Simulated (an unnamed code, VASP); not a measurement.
# MgH (linear Mg-H chain): VASP beside the unnamed code

Aim: how closely do two programs agree when they are given the same cell, functional and k mesh? The structure shown is the end of the unnamed-code relaxation below.

Calculated with the unnamed code; plane waves, with VASP 6.6.1 beside it; PBE.

### Step 1. Set-up

The cell holds 2 atoms: 1 Mg and 1 H. Cell: a = 7.500 Å, b = 7.500 Å, c = 4.023 Å, α = 90.0°, β = 90.0°, γ = 90.0°. Vacuum lies along a and b. The structure's axis is c.

### Step 2. The unnamed code: relaxation, PBE

The unnamed code runs on its default PAW (the set named soft_2) files.

This run makes the geometry at which the two programs are then compared.

Input file input.yaml:

```yaml
crystal:
  lattice:
    - [7.5, 0.0, 0.0]
    - [0.0, 7.5, 0.0]
    - [0.0, 0.0, 3.3368]
  atoms:
    - { symbol: Mg, position: [0.5, 0.5, 0.0], spin: 0.5 }
    - { symbol: H, position: [0.5, 0.5, 0.5] }
magnetization:
  spin_polarized: true
kpoints:
  mp_grid: { grid: [1, 1, 24] }
scf:
  occupations: { method: fermi_dirac, width: 0.05 }
hamiltonian:
  xc: pbe
relax:
  cell: { fix: [a, b, alpha, beta, gamma] }
  max_steps: 60
```

Launch:

```sh
$ dft run input.yaml --threads 4 --pin off --max-ram 8192MiB --backend cpu --events-out ev --progress --plain --runs-dir out
```

Numbers of over 12 decimals in the logs are rounded to 6 here.

Log:

```text
Engine: dft, x86_64-unknown-linux-gnu
Pseudopotentials: kind: paw
Pseudopotential: Mg, paw, valence charge 10, recommended cutoff 420 eV (normal), Mg.paw
Pseudopotential: H, paw, valence charge 1, recommended cutoff 420 eV (normal), H.paw
Functional definition: PBE
  parameter kappa = 0.804
  parameter beta = 0.066725
  exchange = pbe_x(kappa = kappa, mu = beta*pi^2/3)
  correlation = pbe_c(beta = beta)
Crystal: 2 atoms, lattice volume = 187.695 Å³
Basis set: ecut = 420 eV, 3691 PW (Γ), exchange–correlation on 108×108×48 points (8 copies of the dense FFT grid, shifted against one another)
Bands: 10, of which v1, the nominal top of the filled ones, is band 6 counted from 1 (5 counted from 0)
Symmetry: 16 space group operations
Space group: P4/mmm (ITA 123), of the structure as read, at distance tolerance 5.7e-5 Å
Magnetic group: BNS 123.339 (UNI 999), of the structure as read, at distance tolerance 5.7e-5 Å
k-points: 13 of 24
Non-local potential: Mg, projectors of the file, l = 0: 3, l = 1: 2, l = 2: 1
Non-local potential: H, projectors of the file, l = 0: 2, l = 1: 1
PAW form: soft (Blöchl's): semilocal exchange-correlation on the pseudo side does not see the compensation charge
PAW one-centre angular grid: Mg, 110 points (default); XC on 64 Gauss nodes
PAW one-centre angular grid: H, 110 points (default); XC on 64 Gauss nodes
Initial density: superposition of atomic densities (neutral atoms: chi_scale 0, normalization atom)
Starting moments: Σ|m| = 0.5 μB on 1 of 2 sites
Initial wavefunctions: pseudopotential atomic-orbital guess
Functional: x = pbe(κ = 0.804, μ = 0.219515), c = pbe(β = 0.066725)
SCF iter   1: F=—  HF=-1938.132341 eV  |F-HF|=—  |Δ(HF+E_count)|=         —  Δρ=2.32e-2 (↑2.32e-2 ↓2.27e-2)  dr2=2.17e0  dr2_m=5.04e-1  M=0.131 μB ∫|m|=0.131 μB  β_m=0.30  ethr=3.10e-3  ⟨swp⟩=5.9  Hψ=1830  notcnv=0
preconditioner: auto → LDOS  [metal: Δε(μ)=0.028 eV  Ē_g=2.594 eV  σ=0.050 eV  W_gap=0.14  n_scr=12 (ndim 8)  ℏωp=2.7 eV  f_vac=0.601  D(μ)=2.59/eV (n_scr^D=8)]
spin=Collinear: LDOS preconditioning applied to the charge; magnetization (m = ρ↑ − ρ↓) channel mixes plain (no charge-response kernel on spin).
SCF iter   2: F=—  HF=-1937.872174 eV  |F-HF|=—  |Δ(HF+E_count)|=   2.60e-1  Δρ=1.74e-2 (↑1.74e-2 ↓1.69e-2)  dr2=1.43e0  dr2_m=2.52e-1  M=0.141 μB ∫|m|=0.141 μB  β_m=0.30  ethr=3.10e-3  ⟨swp⟩=2.0  Hψ=551  notcnv=0
SCF iter   3: F=—  HF=-1937.180312 eV  |F-HF|=—  |Δ(HF+E_count)|=   6.92e-1  Δρ=9.65e-3 (↑9.65e-3 ↓9.42e-3)  dr2=7.72e-2  dr2_m=1.26e-1  M=0.185 μB ∫|m|=0.185 μB  β_m=0.30  ethr=3.10e-3  ⟨swp⟩=3.2  Hψ=494  notcnv=0
SCF iter   4: F=—  HF=-1937.299452 eV  |F-HF|=—  |Δ(HF+E_count)|=   1.19e-1  Δρ=6.60e-3 (↑6.60e-3 ↓6.57e-3)  dr2=4.73e-2  dr2_m=6.29e-2  M=0.200 μB ∫|m|=0.200 μB  β_m=0.30  ethr=7.02e-4  ⟨swp⟩=2.3  Hψ=458  notcnv=0
SCF iter   5: F=—  HF=-1937.352553 eV  |F-HF|=—  |Δ(HF+E_count)|=   5.31e-2  Δρ=4.47e-3 (↑4.16e-3 ↓4.47e-3)  dr2=3.90e-3  dr2_m=3.15e-2  M=0.218 μB ∫|m|=0.218 μB  β_m=0.30  ethr=4.30e-4  ⟨swp⟩=2.8  Hψ=442  notcnv=0
SCF iter   6: F=—  HF=-1937.362308 eV  |F-HF|=—  |Δ(HF+E_count)|=   9.75e-3  Δρ=3.04e-3 (↑3.04e-3 ↓3.03e-3)  dr2=2.20e-3  dr2_m=1.57e-2  M=0.243 μB ∫|m|=0.243 μB  β_m=0.30  ethr=3.54e-5  ⟨swp⟩=2.2  Hψ=406  notcnv=0
SCF iter   7: F=—  HF=-1937.367732 eV  |F-HF|=—  |Δ(HF+E_count)|=   5.42e-3  Δρ=2.27e-3 (↑2.27e-3 ↓2.02e-3)  dr2=5.75e-4  dr2_m=7.90e-3  M=0.273 μB ∫|m|=0.273 μB  β_m=0.30  ethr=2.00e-5  ⟨swp⟩=2.0  Hψ=416  notcnv=0
SCF iter   8: F=—  HF=-1937.370663 eV  |F-HF|=—  |Δ(HF+E_count)|=   2.93e-3  Δρ=1.56e-3 (↑1.50e-3 ↓1.56e-3)  dr2=1.74e-4  dr2_m=4.02e-3  M=0.303 μB ∫|m|=0.303 μB  β_m=1.00  ethr=5.23e-6  ⟨swp⟩=2.1  Hψ=464  notcnv=0
SCF iter   9: F=—  HF=-1937.374254 eV  |F-HF|=—  |Δ(HF+E_count)|=   3.59e-3  Δρ=3.95e-4 (↑3.69e-4 ↓3.95e-4)  dr2=1.17e-4  dr2_m=2.31e-4  M=0.383 μB ∫|m|=0.383 μB  β_m=1.00  ethr=1.59e-6  ⟨swp⟩=2.0  Hψ=522  notcnv=0
SCF iter  10: F=—  HF=-1937.378007 eV  |F-HF|=—  |Δ(HF+E_count)|=   3.75e-3  Δρ=2.79e-4 (↑2.19e-4 ↓2.79e-4)  dr2=1.96e-4  dr2_m=8.41e-5  M=0.427 μB ∫|m|=0.427 μB  β_m=1.00  ethr=1.07e-6  ⟨swp⟩=3.2  Hψ=549  notcnv=0
[...]
spin-set hold released at iteration 12 (site moments contracting): the magnetisation degrees of freedom join the quasi-Newton model from the next iteration; the mixer history was flushed
[...]
Crystal: 2 atoms, lattice volume = 226.272 Å³
Basis set: ecut = 420 eV, 4437 PW (Γ), exchange–correlation on 108×108×54 points (8 copies of the dense FFT grid, shifted against one another)
[...]
preconditioner: auto → none  [metal: Δε(μ)=0.301 eV  Ē_g=5.720 eV  σ=0.050 eV  W_gap=0.50  n_scr=10 (ndim 8)  ℏωp=4.3 eV  f_vac=0.647  D(μ)=0.86/eV (n_scr^D=0)]
[...]
the starting moments were not kept: the SCF closed with an absolute magnetisation of 5.7e-6 μB, where they sum to 0.5 μB in size (1 site). That is at most 0.1 of that sum. Measured as dr2_m measures the in/out step, that magnetisation stands 1.7e-12 eV from none, at or under the dr2_threshold of 3.7e-8 eV: it is no larger than a step whose dr2_m would equal this threshold.
SCF 8 converged in 6 iterations: F = -1938.010209 eV  dr2 = 1.91e-11
relax step   8: F+E_penalty+E_count = -1938.01020882 eV  Δ(F+E_penalty+E_count) = -4.063e-4 eV  max|allowed force component| = 3.057e-29 eV/Å  Δτ_max = 0.0000 Å  P = -0.114 GPa  Ω = 226.272 Å³  energy of the carried Pulay correction = -5.169e-5 eV  fix = [a, b, alpha, beta, gamma]  reactions: a -0.177, b -0.177 GPa  (6 SCF iters, dr2 threshold 3.72e-8 eV, accepted)
[...]
eigensolver tolerance schedule: the retry pair's looser diagonalisation over-reported the residual by 297.45 of it (diagonalisation noise at 0.26 of the residual, at the tolerance the schedule requests for it); recorded, not acted on — ethr = c·dr2/N_el stays at c = 1.0e-1
preconditioner: auto → none  [metal: Δε(μ)=0.300 eV  Ē_g=5.716 eV  σ=0.050 eV  W_gap=0.50  n_scr=10 (ndim 8)  ℏωp=4.3 eV  f_vac=0.647  D(μ)=0.86/eV (n_scr^D=0)]
[...]
SCF iter   4: F=—  HF=-1938.010170 eV  |F-HF|=—  |Δ(HF+E_count)|=   7.76e-5  Δρ=2.13e-6 (↑2.13e-6 ↓2.12e-6)  dr2=1.05e-7  dr2_m=7.74e-13  M=-0.000 μB ∫|m|=0.000 μB  β_m=0.78  ethr=5.99e-10  ⟨swp⟩=2.8  Hψ=442  notcnv=0
SCF iter   5: F=—  HF=-1938.010205 eV  |F-HF|=—  |Δ(HF+E_count)|=   3.49e-5  Δρ=7.58e-7 (↑7.58e-7 ↓7.46e-7)  dr2=3.18e-8  dr2_m=1.85e-13  M=-0.000 μB ∫|m|=0.000 μB  β_m=0.89  ethr=5.99e-10  ⟨swp⟩=2.5  Hψ=410  notcnv=0
SCF iter   6: F=—  HF=-1938.010208 eV  |F-HF|=—  |Δ(HF+E_count)|=   2.47e-6  Δρ=2.02e-7 (↑2.02e-7 ↓1.97e-7)  dr2=2.63e-9  dr2_m=2.44e-14  M=-0.000 μB ∫|m|=0.000 μB  β_m=0.86  ethr=2.89e-10  ⟨swp⟩=2.2  Hψ=308  notcnv=0
SCF iter   7: F=—  HF=-1938.010208 eV  |F-HF|=—  |Δ(HF+E_count)|=   3.12e-8  Δρ=7.34e-8 (↑7.34e-8 ↓7.05e-8)  dr2=2.58e-10  dr2_m=8.52e-15  M=-0.000 μB ∫|m|=0.000 μB  β_m=0.93  ethr=2.39e-11  ⟨swp⟩=2.0  Hψ=304  notcnv=0
SCF iter   8: F=—  HF=-1938.010270 eV  |F-HF|=—  |Δ(HF+E_count)|=   6.22e-5  Δρ=2.96e-7 (↑2.95e-7 ↓2.96e-7)  dr2=4.57e-9  dr2_m=2.62e-15  M=-0.000 μB ∫|m|=0.000 μB  β_m=0.93  ethr=2.34e-12  ⟨swp⟩=3.8  Hψ=483  notcnv=0
SCF iter   9: F=—  HF=-1938.010270 eV  |F-HF|=—  |Δ(HF+E_count)|=   1.02e-9  Δρ=2.57e-7 (↑2.56e-7 ↓2.57e-7)  dr2=3.34e-9  dr2_m=2.07e-15  M=-0.000 μB ∫|m|=0.000 μB  β_m=0.94  ethr=2.34e-12  ⟨swp⟩=2.0  Hψ=302  notcnv=0
SCF iter  10: F=—  HF=-1938.010270 eV  |F-HF|=—  |Δ(HF+E_count)|=  2.72e-10  Δρ=1.34e-7 (↑1.32e-7 ↓1.34e-7)  dr2=7.41e-10  dr2_m=4.42e-15  M=-0.000 μB ∫|m|=0.000 μB  β_m=0.97  ethr=2.34e-12  ⟨swp⟩=2.2  Hψ=316  notcnv=0
SCF iter  11: F=—  HF=-1938.010270 eV  |F-HF|=—  |Δ(HF+E_count)|=  7.97e-10  Δρ=1.08e-7 (↑1.08e-7 ↓1.08e-7)  dr2=6.27e-10  dr2_m=1.02e-15  M=-0.000 μB ∫|m|=0.000 μB  β_m=0.99  ethr=2.34e-12  ⟨swp⟩=2.0  Hψ=300  notcnv=0
SCF iter  12: F=—  HF=-1938.010270 eV  |F-HF|=—  |Δ(HF+E_count)|=  7.66e-11  Δρ=4.29e-8 (↑4.25e-8 ↓4.29e-8)  dr2=9.57e-11  dr2_m=5.11e-16  M=-0.000 μB ∫|m|=0.000 μB  β_m=0.77  ethr=2.34e-12  ⟨swp⟩=2.0  Hψ=304  notcnv=0
SCF iter  13: F=-1938.010270 eV  HF=-1938.010270 eV  |F-HF|=1.82e-12  |Δ(HF+E_count)|=  1.27e-11  Δρ=1.42e-8 (↑1.42e-8 ↓1.41e-8)  dr2=2.00e-12  dr2_m=6.24e-17  M=-0.000 μB ∫|m|=0.000 μB  ethr=1.00e-12  ⟨swp⟩=3.9  Hψ=990  notcnv=0
the starting moments were not kept: the SCF closed with an absolute magnetisation of 4.3e-9 μB, where they sum to 0.5 μB in size (1 site). That is at most 0.1 of that sum. Measured as dr2_m measures the in/out step, that magnetisation stands 1.5e-18 eV from none, at or under the dr2_threshold of 2.0e-11 eV: it is no larger than a step whose dr2_m would equal this threshold.
SCF 9 converged in 13 iterations: F = -1938.010270 eV  dr2 = 2.00e-12
relax step   9: F+E_penalty+E_count = -1938.01026992 eV  Δ(F+E_penalty+E_count) = -6.110e-5 eV  max|allowed force component| = 4.418e-29 eV/Å  Δτ_max = 0.0000 Å  P = -0.114 GPa  Ω = 226.272 Å³  fix = [a, b, alpha, beta, gamma]  reactions: a -0.177, b -0.177 GPa  stress off target by 1.21e-2 GPa on what of the cell is left free  SCF on the basis re-selected at this cell (its energy is not comparable with the rows above)  (13 SCF iters)
basis re-selected at this cell: Δ(F+E_penalty+E_count) = -6.110e-5 eV, ΔP = -0.000 GPa vs the last step (what re-selecting the basis moved, of the pressure what is left beyond the Pulay correction that the steps carried, after the strain that the cell walked since its last selection, with what the two solves' SCF thresholds leave and, on support functions, any second-order correction that the steps lacked; it is no m [...]
SCF converged after 13 iterations
Magnetization: -0.0000 μB (5.5000 up, 5.5000 down)
Absolute magnetization: 0.0000 μB (∫|ρ↑−ρ↓|, with the PAW one-centre terms)
Spin contamination: 0.0000 ħ² per cell (⟨S²⟩ above its minimum at these occupations)
Per-site moments (μB) at R_I (Å): [(-3.0159169247448637e-10, 0.829663), (-6.915765351023981e-10, 0.829663)]
Free energy (F): -1938.010270 eV
Harris-Foulkes:  -1938.010270 eV  (|F-HF|=1.82e-12)
Internal energy: -1938.004122 eV  (E = F + TS)
E sigma→0 (E₀):  -1938.007196 eV
Entropy (-TS):   -0.006148 eV (-3.074 meV/atom)
Fermi energy:    -1.368038 eV
--- Per-component energies (eV) ---
  E_band       = -443.527508
  E_kinetic    = 86.040915
  E_local      = -2537.069357  (includes V_loc(G=0)·N_el)
  E_nonlocal   = 98.298855
  E_hartree    = 992.630022
  E_xc         = -35.243910
  E_vxc        = -45.321096  (∫ρ·V_xc dr)
  E_paw        = -293.890740  (= ΣΔE_a)
  E_vpaw       = -30.735687  (= ΣTr[D̂ρ^β])
  E_aug_tail   = -0.001097  (compensation charges beyond the density's cutoff)
  E_ewald      = -248.768811
  E_smearing   = -0.006148  (= −TS)
  E_closure    = 0.000000  (closes the sum)
  Σ components = -1938.010270   (vs F -1938.010270, Δ=0.00e0)
--- Forces (eV/Å), atoms counted from 1 ---
  atom   1  Mg     0.00000000     0.00000000     0.00000000
  atom   2  H      0.00000000     0.00000000     0.00000000
  max |Σ_I F_I| component: 8.84e-29 eV/Å
--- Stress (GPa, compression-positive) ---
       -0.177496       0.000000       0.000000
        0.000000      -0.177496       0.000000
        0.000000       0.000000       0.012097
  P = ⅓ Tr σ = -0.1143 GPa (-1.143 kbar)
--- Relaxed structure (7 steps of the walk, 7 accepted, 2 SCFs on fresh bases) ---
  F+E_penalty+E_count = -1938.01026992 eV   max|allowed force component| = 4.418e-29 eV/Å   (the final SCF, on the basis selected at the relaxed cell)
  cell:  # Å, volume = 226.2718 Å³
    - [7.5, 0.0, 0.0]
    - [0.0, 7.5, 0.0]
    - [0.0, 0.0, 4.022610]
  atoms:
    - { symbol: Mg, position: [0.5, 0.5, 0.0] }
    - { symbol: H, position: [0.5, 0.5, 0.5] }
```

It took 4.1 s on 4 threads of AMD EPYC 9R45 (Zen 5), shared host; peak memory 0.5 GiB.

In the SCF lines HF is the Harris–Foulkes energy and dr2 the Hartree energy of the density residual, in eV; the loop may stop once dr2 is under the threshold and the program's other checks hold. Hψ counts applications of the Hamiltonian.

(Continued in part 2 of 2.)

[Lines on the potential files, build, host, timing and source positions are cut from VASP's logs without a mark.]

[Logs are printed without paths, hosts, clocks, repeated set-up lines and the standing remarks that a program may print on its own settings, such as how far it seeks lower states.]

[Hosts, paths, dates, database ids (printed as entryN), source tags and the programs' standing remarks are cut or masked in the printed files.]

[VASP runs that did not converge can be left out without a line of their own.]
